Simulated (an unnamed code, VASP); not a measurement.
# Cross-check of LaNiO3 (perovskite prototype) between VASP and the unnamed code

Wanted: the spread between two codes on one cell, functional and k mesh. The cell is invented: As first built, before any earlier steps moved the atoms or strained the cell (in the runner's words): perovskite prototype, lattice typed by the model. It may not be a known or stable phase. The cell is taken from a series of runs on this material, whose earlier steps may have relaxed, scaled, displaced or heated it; both programs get it as it stands.

Calculated with the unnamed code; plane waves, with VASP 6.6.1 beside it; PBEsol.

## Step 1: Set-up

It takes space group Pm-3m (No. 221, cubic). Conventional cell: a = 3.840 Å, b = 3.840 Å, c = 3.840 Å, α = 90.00°, β = 90.00°, γ = 90.00°. Nearest to La lie 12 O at 2.72 Å. Nearest to Ni lie 6 O at 1.92 Å. Nearest to O lie 2 Ni at 1.92 Å and 4 La at 2.72 Å. As first built, before any earlier steps moved the atoms or strained the cell (in the runner's words): perovskite prototype, lattice typed by the model. Farther neighbours and most contacts between anions are not listed.

Coordinates:

```xyz
5
Lattice="3.8400 0.0000 0.0000 0.0000 3.8400 0.0000 0.0000 0.0000 3.8400" Properties=species:S:1:pos:R:3 pbc="T T T"
La    1.9200    1.9200    1.9200
Ni    0.0000    0.0000    0.0000
O     1.9200    0.0000    0.0000
O     0.0000    1.9200    0.0000
O     0.0000    0.0000    1.9200
```

## Step 2: VASP: relaxation of cell and atoms, PBEsol

The relaxed volume is the usual yardstick between codes: in a stiff, nearly cubic crystal its relative difference is about their pressure difference at one cell divided by the bulk modulus.

Lines of VASP's logs that name or quote its potential files are left out.

The input, INCAR:

```
  PREC = Accurate
  ENCUT = 600
  EDIFF = 1E-6
  ISMEAR = -1
  SIGMA = 0.05
  LREAL = F
  LASPH = T
  NELM = 150
  ALGO = Normal
  ISIF = 3
  LWAVE = F
  LCHARG = F
  ISPIN = 2
  MAGMOM = 0 2 0 0 0
  LORBIT = 11
  LMAXMIX = 6
  GGA = PS
  IBRION = 2
  NSW = 60
  EDIFFG = -0.01
```

The input, POSCAR:

```
LaNiO3
1.0
    3.8400000000      0.0000000000      0.0000000000
    0.0000000000      3.8400000000      0.0000000000
    0.0000000000      0.0000000000      3.8400000000
La Ni O
1 1 3
Direct
    0.5000000000      0.5000000000      0.5000000000
    0.0000000000      0.0000000000      0.0000000000
    0.5000000000      0.0000000000      0.0000000000
    0.0000000000      0.5000000000      0.0000000000
    0.0000000000      0.0000000000      0.5000000000
```

The input, KPOINTS:

```
regular mesh
0
Gamma
  6 6 6
```

PAW data sets: La, Ni and O (PBE family, release 64).

Started as:

```console
$ mpirun -np 1 vasp_std > vasp.out
```

Numbers of over 12 decimals in the logs are rounded to 6 here.

What it wrote:

```text
[banner, memory and clock lines left out]
POSCAR found type information on POSCAR LaNiO
 POSCAR found :  3 types and       5 ions
|                                                                             |
|                                                                             |
|     You enforced a specific xc type in the INCAR file but a different       |
|     [... a line on the potential file left out ...]
|     I HOPE YOU KNOW WHAT YOU ARE DOING!                                     |
|                                                                             |

 LDA part: xc-table for (Slater+PW92), standard interpolation
 POSCAR, INCAR and KPOINTS ok, starting setup
 FFT: planning ... GRIDC
 FFT: planning ... GRID_SOFT
 FFT: planning ... GRID
 WAVECAR not read
 entering main loop
N       E                     dE             d eps       ncg     rms          rms(c)
DAV:   1     0.383671462364E+03    0.38367E+03   -0.18752E+04  2104   0.284E+03
DAV:   2     0.600977164886E+02   -0.32357E+03   -0.31125E+03  2024   0.425E+02
DAV:   3    -0.302555430361E+02   -0.90353E+02   -0.89183E+02  2744   0.196E+02
DAV:   4    -0.456637935477E+02   -0.15408E+02   -0.14663E+02  3400   0.623E+01
DAV:   5    -0.466263279965E+02   -0.96253E+00   -0.93641E+00  2808   0.186E+01    0.292E+01
DAV:   6    -0.543759756254E+02   -0.77496E+01   -0.32716E+02  2536   0.191E+02    0.643E+01
DAV:   7    -0.385794906910E+02    0.15796E+02   -0.52324E+01  2648   0.136E+02    0.143E+01
DAV:   8    -0.381747475107E+02    0.40474E+00   -0.18534E+01  3064   0.759E+01    0.609E+00
DAV:   9    -0.383367386192E+02   -0.16199E+00   -0.34921E+00  2736   0.132E+01    0.412E+00
DAV:  10    -0.383212063856E+02    0.15532E-01   -0.16896E+00  3560   0.134E+01    0.213E+00
DAV:  11    -0.382981279937E+02    0.23078E-01   -0.12582E-01  3144   0.333E+00    0.160E+00
DAV:  12    -0.382694724468E+02    0.28656E-01   -0.15746E-01  3128   0.272E+00    0.718E-01
DAV:  13    -0.382666466920E+02    0.28258E-02   -0.15404E-02  3584   0.201E+00    0.253E-01
DAV:  14    -0.382667561990E+02   -0.10951E-03   -0.32683E-03  3592   0.678E-01    0.147E-01
DAV:  15    -0.382665638697E+02    0.19233E-03   -0.68191E-04  3008   0.200E-01    0.711E-02
DAV:  16    -0.382665351903E+02    0.28679E-04   -0.62551E-04  3336   0.187E-01    0.284E-02
DAV:  17    -0.382665526235E+02   -0.17433E-04   -0.81082E-05  3416   0.709E-02    0.345E-02
DAV:  18    -0.382665418848E+02    0.10739E-04   -0.30076E-05  3248   0.656E-02    0.168E-02
DAV:  19    -0.382665394214E+02    0.24633E-05   -0.35902E-05  3560   0.596E-02    0.707E-03
DAV:  20    -0.382665393575E+02    0.63908E-07   -0.13071E-06  1744   0.164E-02
   1 F= -.38266539E+02 E0= -.38261065E+02  d E =-.382665E+02  mag=    -0.0000
       N       E                     dE             d eps       ncg     rms          rms(c)
DAV:   1    -0.406189220133E+02   -0.23524E+01   -0.56131E+01  2368   0.894E+01    0.127E+01
DAV:   2    -0.391432564319E+02    0.14757E+01   -0.13176E+01  2456   0.692E+01    0.866E+00
DAV:   3    -0.385044622139E+02    0.63879E+00   -0.48924E+00  2304   0.630E+01    0.435E+00
DAV:   4    -0.382933452312E+02    0.21112E+00   -0.13481E+00  3360   0.172E+01    0.143E+00
DAV:   5    -0.383096398591E+02   -0.16295E-01   -0.76805E-01  3568   0.812E+00    0.160E+00
DAV:   6    -0.382674686636E+02    0.42171E-01   -0.25143E-01  3384   0.465E+00    0.284E-01
DAV:   7    -0.382744145558E+02   -0.69459E-02   -0.54268E-02  3096   0.164E+00    0.596E-01
DAV:   8    -0.382687127115E+02    0.57018E-02   -0.22459E-02  3048   0.117E+00    0.163E-01
DAV:   9    -0.382686469130E+02    0.65799E-04   -0.20750E-03  3304   0.368E-01    0.678E-02
DAV:  10    -0.382686435585E+02    0.33545E-05   -0.45107E-04  3608   0.235E-01    0.218E-02
DAV:  11    -0.382686450884E+02   -0.15300E-05   -0.57235E-05  3312   0.106E-01    0.716E-03
DAV:  12    -0.382686461612E+02   -0.10727E-05   -0.73607E-06  3256   0.339E-02    0.528E-03
DAV:  13    -0.382686466384E+02   -0.47724E-06   -0.18097E-06  1976   0.992E-03
   2 F= -.38268647E+02 E0= -.38263227E+02  d E =-.210728E-02  mag=     0.0000
       N       E                     dE             d eps       ncg     rms          rms(c)
DAV:   1    -0.388958006696E+02   -0.62715E+00   -0.13227E+01  2448   0.437E+01    0.598E+00
DAV:   2    -0.386216032085E+02    0.27420E+00   -0.31110E+00  2040   0.455E+01    0.465E+00
DAV:   3    -0.383817519398E+02    0.23985E+00   -0.99258E-01  2752   0.246E+01    0.200E+00
DAV:   4    -0.383456095698E+02    0.36142E-01   -0.22710E-01  2944   0.714E+00    0.624E-01
DAV:   5    -0.383439753212E+02    0.16342E-02   -0.80188E-02  3560   0.226E+00    0.424E-01
DAV:   6    -0.383414683279E+02    0.25070E-02   -0.13152E-02  3072   0.892E-01    0.165E-01
DAV:   7    -0.383415576611E+02   -0.89333E-04   -0.44667E-03  3328   0.922E-01    0.849E-02
DAV:   8    -0.383414449749E+02    0.11269E-03   -0.73635E-04  3416   0.542E-01    0.526E-02
DAV:   9    -0.383414353243E+02    0.96506E-05   -0.83181E-05  3296   0.848E-02    0.307E-02
DAV:  10    -0.383414309823E+02    0.43420E-05   -0.94421E-05  3384   0.961E-02    0.111E-02
DAV:  11    -0.383414307630E+02    0.21931E-06   -0.62579E-06  2504   0.388E-02
   3 F= -.38341431E+02 E0= -.38335995E+02  d E =-.748914E-01  mag=    -0.0000
[... lines that VASP prints between these steps are left out, but for these:]
 reached required accuracy - stopping structural energy minimisation
```

OUTCAR, selected parts (step 2):

```text
 ion  position               nearest neighbor table
   1  0.500  0.500  0.500-   3 2.72   4 2.72   5 2.72   3 2.72   4 2.72   3 2.72   5 2.72   3 2.72
                             4 2.72   5 2.72   4 2.72   5 2.72   2 3.33   2 3.33   2 3.33   2 3.33
   2  0.000  0.000  0.000-   3 1.92   4 1.92   5 1.92   5 1.92   4 1.92   3 1.92   1 3.33   1 3.33
                             1 3.33   1 3.33   1 3.33   1 3.33   1 3.33   1 3.33
   3  0.500  0.000  0.000-   2 1.92   2 1.92   1 2.72   1 2.72   1 2.72   1 2.72
   4  0.000  0.500  0.000-   2 1.92   2 1.92   1 2.72   1 2.72   1 2.72   1 2.72
   5  0.000  0.000  0.500-   2 1.92   2 1.92   1 2.72   1 2.72   1 2.72   1 2.72

The overall configuration has the point symmetry O_h .

----------------------------------------------------------------------------------------

  volume of cell :      56.6231

  direct lattice vectors                    reciprocal lattice vectors
     3.840000000  0.000000000  0.000000000     0.260416667  0.000000000  0.000000000
     0.000000000  3.840000000  0.000000000     0.000000000  0.260416667  0.000000000
     0.000000000  0.000000000  3.840000000     0.000000000  0.000000000  0.260416667

 Following reciprocal coordinates:
            Coordinates               Weight
  0.000000  0.000000  0.000000      1.000000
  0.166667  0.000000  0.000000      6.000000
[...]
15       6.1047      1.00000
     16       6.2921      1.00000
     17       7.4849      1.00000
     18       8.0519      1.00000
     19       8.2260      1.00000
     20       8.8795      0.42445
     21      10.2966      0.00000
     22      12.3158      0.00000
     23      12.5278      0.00000
     24      12.5820      0.00000

 k-point    14 :       0.3333    0.3333    0.1667
  band No.  band energies     occupation
      1     -22.3625      1.00000
      2     -10.1877      1.00000
      3      -9.3941      1.00000
      4      -8.9216      1.00000
      5      -6.1223      1.00000
      6      -5.8545      1.00000
      7      -5.4441      1.00000
      8       1.9970      1.00000
      9       3.1148      1.00000
     10       3.2703      1.00000
     11       3.6744      1.00000
     12       4.2172      1.00000
     13       4.4832      1.00000
     14       6.1283      1.00000
     15       6.5069      1.00000
     16       6.9964      1.00000
     17       7.8640      1.00000
     18       7.9416      1.00000
     19       7.9739      1.00000
     20       9.3367      0.00008
     21      10.7435      0.00000
     22      12.3508      0.00000
     23      12.3667      0.00000
     24      12.5775      0.00000

 k-point    15 :       0.5000    0.3333    0.1667
  band No.  band energies     occupation
      1     -22.3409      1.00000
      2     -10.0583      1.00000
      3      -9.4803      1.00000
      4      -8.9651      1.00000
      5      -6.1850      1.00000
      6      -5.7114      1.00000
      7      -5.6487      1.00000
      8       1.8141      1.00000
      9       3.0235      1.00000
     10       3.1026      1.00000
     11       3.5870      1.00000
     12       4.1327      1.00000
     13       4.4309      1.00000
     14       6.2986      1.00000
     15       6.3884      1.00000
     16       7.1472      1.00000
     17       7.9512      1.00000
     18       8.0457      1.00000
     19       8.1837      1.00000
     20       9.3396      0.00007
     21      11.1451      0.00000
     22      12.3448      0.00000
     23      12.3981      0.00000
     24      12.6008      0.00000

 k-point    16 :       0.5000    0.5000    0.1667
  band No.  band energies     occupation
      1     -22.3205      1.00000
      2      -9.5857      1.00000
      3      -9.5857      1.00000
      4      -9.3423      1.00000
      5      -6.0278      1.00000
      6      -5.8412      1.00000
      7      -5.8412      1.00000
      8       1.5800      1.00000
      9       2.8867      1.00000
     10       2.9631      1.00000
     11       3.8434      1.00000
     12       4.0511      1.00000
     13       4.0511      1.00000
     14       6.5342      1.00000
     15       6.5342      1.00000
     16       7.4898      1.00000
     17       8.1018      1.00000
     18       8.1642      1.00000
     19       8.1642      1.00000
     20       9.3585      0.00005
     21      11.6502      0.00000
     22      12.3414      0.00000
     23      12.3414      0.00000
     24      12.6121      0.00000

------------------------ aborting loop because EDIFF is reached ----------------------------------------

  FORCE on cell =-STRESS in cart. coord.  units (eV):
  Direction    XX          YY          ZZ          XY          YZ          ZX
  --------------------------------------------------------------------------------------
  augment   151.39692   151.39692   151.39692    -0.00000    -0.00000     0.00000
  -------------------------------------------------------------------------------------
  Total        0.0269024      0.0269024      0.0269024      0.0000000      0.0000000     -0.0000000
  in kB        0.7976021      0.7976021      0.7976021      0.0000000      0.0000000     -0.0000000
  external PRESSURE =       0.7976021 kB  Pullay stress =       0.0000000 kB

 VOLUME and BASIS-vectors are now :
 -----------------------------------------------------------------------------
  energy-cutoff  :      600.00
  volume of cell :       54.04
      direct lattice vectors                 reciprocal lattice vectors
     3.780695860  0.000000000 -0.000000000     0.264501573 -0.000000000  0.000000000
     0.000000000  3.780695860  0.000000000    -0.000000000  0.264501573 -0.000000000
    -0.000000000  0.000000000  3.780695860     0.000000000 -0.000000000  0.264501573

 POSITION                                       TOTAL-FORCE (eV/Angst)
 -----------------------------------------------------------------------------------
      1.89035      1.89035      1.89035         0.000000      0.000000      0.000000
      0.00000      0.00000      0.00000        -0.000000      0.000000      0.000000
      1.89035      0.00000     -0.00000        -0.000000     -0.000000      0.000000
      0.00000      1.89035      0.00000        -0.000000     -0.000000      0.000000
     -0.00000      0.00000      1.89035        -0.000000      0.000000      0.000000
 -----------------------------------------------------------------------------------
    total drift:                                0.000000      0.000000     -0.000000

  FREE ENERGIE OF THE ION-ELECTRON SYSTEM (eV)
  ---------------------------------------------------
  free  energy   TOTEN  =       -38.3414307630 eV

  energy  without entropy=      -38.3305588199  energy(sigma->0) =      -38.33599479

 reached required accuracy - stopping structural energy minimisation

 total charge
# of ion       s       p       d       f       tot
--------------------------------------------------
    1        2.019   5.687   0.547   0.214   8.467
    2        0.461   0.712   8.339   0.000   9.513
    3        1.556   3.429   0.000   0.000   4.985
    4        1.556   3.429   0.000   0.000   4.985
    5        1.556   3.429   0.000   0.000   4.985
--------------------------------------------------
tot          7.150  16.686   8.886   0.214  32.936

 magnetization (x)
# of ion       s       p       d       f       tot
--------------------------------------------------
    1       -0.000  -0.000   0.000   0.000   0.000
    2       -0.000  -0.000   0.000   0.000   0.000
    3       -0.000  -0.000   0.000   0.000  -0.000
    4       -0.000  -0.000   0.000   0.000  -0.000
    5       -0.000  -0.000   0.000   0.000  -0.000
--------------------------------------------------
tot         -0.000  -0.000   0.000   0.000  -0.000

[... 4 further parts left out ...]
```

CONTCAR:

```
LaNiO3
   1.00000000000000
     3.7806958595377682    0.0000000000000000   -0.0000000000000000
     0.0000000000000000    3.7806958595377682    0.0000000000000000
    -0.0000000000000000    0.0000000000000000    3.7806958595377682
  La              Ni              O
     1     1     3
Direct
     0.5000000000000000    0.5000000000000000    0.5000000000000000
     0.0000000000000000    0.0000000000000000    0.0000000000000000
     0.5000000000000000    0.0000000000000000    0.0000000000000000
     0.0000000000000000    0.5000000000000000    0.0000000000000000
     0.0000000000000000    0.0000000000000000    0.5000000000000000
```

The moments of VASP's start collapse, so its state is non-magnetic. Oxides and halides of Ni are often magnetic insulators, and a metal at this level, without U or exact exchange, may be an artefact.

[end of part 1 of 2]

[Lines on the potential files, build, host, timing and source positions are cut from VASP's logs without a mark.]

[Logs are printed without paths, hosts, clocks, repeated set-up lines and the standing remarks that a program may print on its own settings, such as how far it seeks lower states.]

[Hosts, paths, dates, database ids (printed as entryN), source tags and the programs' standing remarks are cut or masked in the printed files.]

[VASP runs that did not converge can be left out without a line of their own.]
